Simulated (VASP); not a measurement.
# MoSeS in VASP: single point with PBEsol

Aim: the single point of MoSeS with PBEsol.

Everything below comes from runs of VASP 6.6.1. Logs are shortened: lines on timing, memory, paths and dates and some standing lists are left out, and cuts for length are marked.

## (1) The cell of the first run

The cell holds a sheet with vacuum, 3 atoms: a = 3.176 Å, b = 3.176 Å, c = 19.236 Å, α = 90.00°, β = 90.00°, γ = 120.00°.

## (2) Single point, PBEsol

INCAR

```
SYSTEM = MoSeS
PREC = Accurate ; ENCUT = 400
EDIFF = 1E-6 ; ISMEAR = 0
SIGMA = 0.03 ; LREAL = .False.
LASPH = .True. ; NELM = 120
ALGO = Normal ; ISIF = 2
LWAVE = .False. ; LCHARG = .False.
LDIPOL = .True. ; IDIPOL = 3
DIPOL = 0.5 0.5 0.499 ; GGA = PS
NBANDS = 20 ; GGA_COMPAT = .False.
NELMDL = -8
```

KPOINTS

```
Automatic mesh
0
Gamma
  12 12 1
  0 0 0
```

POSCAR

```
MoSeS
1.0
    3.1756117173      0.0000000000      0.0000000000
   -1.5878058587      2.7501604198      0.0000000000
    0.0000000000      0.0000000000     19.2356540777
S Mo Se
1 1 1
Direct
    0.6666666667      0.3333333333      0.4158943578
    0.3333333333      0.6666666667      0.4955056931
    0.6666666667      0.3333333333      0.5841056422
```

Potentials or basis: VASP PAW PBE potentials, release 64 (S, Mo_sv, Se).

Run with:

```bash
cat potpaw_PBE.64/S/POTCAR potpaw_PBE.64/Mo_sv/POTCAR potpaw_PBE.64/Se/POTCAR > POTCAR
mpirun -np 1 vasp_std > vasp.out
```

OUTCAR:

```text
SYSTEM = MoSeS
   PREC = Accurate
   ENCUT = 400
   EDIFF = 1E-6
   ISMEAR = 0
   LREAL = .False.
   LASPH = .True.
   NELM = 120
   ISIF = 2
   GGA = PS
   NELMDL = -8

 ion  position               nearest neighbor table
   1  0.667  0.333  0.416-   2 2.39   2 2.39   2 2.39
   2  0.333  0.667  0.496-   1 2.39   1 2.39   1 2.39   3 2.50   3 2.50   3 2.50
   3  0.667  0.333  0.584-   2 2.50   2 2.50   2 2.50

  LATTYP: Found a hexagonal cell.
 ALAT       =     3.1756117173
 C/A-ratio  =     6.0573066830

  Lattice vectors:

 A1 = (   3.1756117173,   0.0000000000,   0.0000000000)
 A2 = (  -1.5878058587,   2.7501604198,   0.0000000000)
 A3 = (   0.0000000000,   0.0000000000,  19.2356540777)

Analysis of symmetry for initial positions (statically):
=====================================================================
 Subroutine PRICEL returns:
 Original cell was already a primitive cell.

 Routine SETGRP: Setting up the symmetry group for a
 hexagonal supercell.

 Subroutine GETGRP returns: Found  6 space group operations
 (whereof  6 operations were pure point group operations)
 out of a pool of 24 trial point group operations.

The static configuration has the point symmetry C_3v.

Analysis of symmetry for dynamics (positions and initial velocities):
=====================================================================
 Subroutine PRICEL returns:
 Original cell was already a primitive cell.

 Routine SETGRP: Setting up the symmetry group for a
 hexagonal supercell.

 Subroutine GETGRP returns: Found  6 space group operations
 (whereof  6 operations were pure point group operations)
 out of a pool of 24 trial point group operations.

The dynamic configuration has the point symmetry C_3v.

 Subroutine INISYM returns: Found  6 space group operations
 (whereof  6 operations are pure point group operations),
 and found     1 'primitive' translations

----------------------------------------------------------------------------------------

                                     Primitive cell

  volume of cell :     167.9935

  direct lattice vectors                    reciprocal lattice vectors
     3.175611717  0.000000000  0.000000000     0.314899959  0.181807576  0.000000000
    -1.587805859  2.750160420  0.000000000     0.000000000  0.363615152  0.000000000
     0.000000000  0.000000000 19.235654078     0.000000000  0.000000000  0.051986795

  length of vectors
[... 82 lines left out ...]
   IBRION =     -1    ionic relax: 0-MD 1-quasi-New 2-CG
   NFREE  =      0    steps in history (QN), initial steepest desc. (CG)
   ISIF   =      2    stress and relaxation
   ISYM   =      2    0-nonsym 1-usesym 2-fastsym
   POTIM  = 0.5000    time-step for ionic-motion
   TEBEG  =    0.0;   TEEND  =   0.0 temperature during run
   PSTRESS=    0.0 pullay stress
   NELECT =      26.0000    total number of electrons
   NUPDOWN=      -1.0000    fix difference up-down
   EMIN   =  10.00;   EMAX   =-10.00  energy-range for DOS
   EFERMI =   0.00;   METHOD = LEGACY
   ISMEAR =     0;   SIGMA  =   0.03  broadening in eV -4-tet -1-fermi 0-gaus
   EFERMI_NEDOS =   21; number of points for ismear=-14 and -15
   IALGO  =     38    algorithm
   IMIX   =      4    mixing-type and parameters
     AMIX     =   0.40;   BMIX     =  1.00
     AMIX_MAG =   1.60;   BMIX_MAG =  1.00
  volume/ion in A,a.u.               =      56.00       377.89
  Fermi-wavevector in a.u.,A,eV,Ry     =   0.878959  1.660991 10.511432  0.772568
  Thomas-Fermi vector in A             =   1.999117
   LORBIT       =      0    0 simple, 1 ext, 2 COOP (PROOUT), +10 PAW based schemes
   GGA     = PS    functional components
   LHFCALC =     F    Hartree Fock is set to
   AEXX    =    0.0000 exact exchange contribution
   IVDW    =     0    specifies the selected vdW correction
   LEPSILON=     F    determine dielectric tensor
   LRPA    =     F    only Hartree local field effects (RPA)
 non-spin polarized calculation
 Gauss-broadening in eV      SIGMA  =   0.03
  energy-cutoff  :      400.00
  volume of cell :      167.99
 maximum number of plane-waves:      3079
 NGX is ok and might be reduce to    24
   NGX = 11   NGY = 11   NGZ = 63

 number of electron      26.0000001 magnetization

 dipolmoment           0.000000      0.000000     -0.034293 electrons x Angstroem

 Free energy of the ion-electron system (eV)
  ---------------------------------------------------
  ext. energy  EPLUGINS =         0.00000000
  ---------------------------------------------------
  free energy    TOTEN  =       -22.47227220 eV

  energy without entropy =      -22.47227220  energy(sigma->0) =      -22.47227220

 E-fermi :  -1.4096     XC(G=0):  -4.1442

 val. band max:       -1.5898378899   @ k =   0.3333   0.3333   0.0000
 cond. band min:       0.1308991323   @ k =   0.1667   0.1667   0.0000
 fundamental gap:      1.7207370222
 Fermi energy:        -1.4095769573

 k-point     1 :       0.0000    0.0000    0.0000
  band No.  band energies     occupation
      1     -62.2258      2.00000
      2     -36.4648      2.00000
      3     -36.1890      2.00000
      4     -36.1890      2.00000
      5     -16.0581      2.00000
      6     -14.6799      2.00000
[... 426 lines left out ...]
     19       5.5890      0.00000
     20       7.8726      0.00000

------------------------ aborting loop because EDIFF is reached ----------------------------------------

 vacuum level on the upper side and lower side of the slab       (xc-potential included)        -0.594         0.077

  FORCE on cell =-STRESS in cart. coord.  units (eV):
  Direction    XX          YY          ZZ          XY          YZ          ZX
  --------------------------------------------------------------------------------------
  -------------------------------------------------------------------------------------
  Total        0.8000921      0.8000921      0.1650916     -0.0000000      0.0000000      0.0000000
  in kB        7.6305911      7.6305911      1.5745020     -0.0000000      0.0000000      0.0000000
  external PRESSURE =       5.6118948 kB  Pullay stress =       0.0000000 kB

 VOLUME and BASIS-vectors are now :
 -----------------------------------------------------------------------------
  energy-cutoff  :      400.00
  volume of cell :      167.99
      direct lattice vectors                 reciprocal lattice vectors
     3.175611717  0.000000000  0.000000000     0.314899959  0.181807576  0.000000000
    -1.587805859  2.750160420  0.000000000     0.000000000  0.363615152  0.000000000
     0.000000000  0.000000000 19.235654078     0.000000000  0.000000000  0.051986795

 POSITION                                       TOTAL-FORCE (eV/Angst)
 -----------------------------------------------------------------------------------
      1.58781      0.91672      8.00000         0.000000      0.000000     -0.059246
     -0.00000      1.83344      9.53138         0.000000     -0.000000     -0.051260
      1.58781      0.91672     11.23565        -0.000000      0.000000      0.110505
 -----------------------------------------------------------------------------------
    total drift:                                0.000000     -0.000000      0.000734

  FREE ENERGIE OF THE ION-ELECTRON SYSTEM (eV)
  ---------------------------------------------------
  free  energy   TOTEN  =       -22.4722721955 eV

  energy  without entropy=      -22.4722721955  energy(sigma->0) =      -22.47227220

 vacuum level on the upper side and lower side of the slab         3.543         4.231
```

OSZICAR:

```text
N       E                     dE             d eps       ncg     rms          rms(c)
DAV:   1     0.125426919839E+03    0.12543E+03   -0.12459E+04  1024   0.852E+02
DAV:   2    -0.148094933898E+02   -0.14024E+03   -0.13767E+03  1056   0.209E+02
DAV:   3    -0.235970718669E+02   -0.87876E+01   -0.87108E+01   972   0.468E+01
DAV:   4    -0.237284094848E+02   -0.13134E+00   -0.13118E+00   964   0.606E+00
[... 16 lines left out ...]
DAV:  21    -0.224722256271E+02   -0.66075E-05   -0.30833E-07   816   0.233E-03    0.205E-03
DAV:  22    -0.224722462954E+02   -0.20668E-04   -0.15134E-06   748   0.400E-03    0.125E-03
DAV:  23    -0.224722573937E+02   -0.11098E-04   -0.23206E-07   680   0.176E-03    0.166E-03
DAV:  24    -0.224722713039E+02   -0.13910E-04   -0.72611E-07   760   0.256E-03    0.894E-04
DAV:  25    -0.224722721955E+02   -0.89159E-06   -0.11772E-08   612   0.507E-04
   1 F= -.22472272E+02 E0= -.22472272E+02  d E =-.491192E-19
```

Wall time 68 s (1 thread of Intel Xeon (Emerald Rapids), shared host); peak memory 0.26 GiB.

What came out:

* Free energy: -22.4723 eV
* Largest force: 0.111 eV/Å
* Band gap on the k mesh: 1.72 eV (least direct gap 1.80 eV)

Forces in eV/Å, atoms in the order of the input:
```
S    0.000  0.000 -0.059
Mo   0.000  0.000 -0.051
Se   0.000  0.000  0.111
```

Caveat: the PAW data sets were made with another functional, which shifts forces and pressure a little.
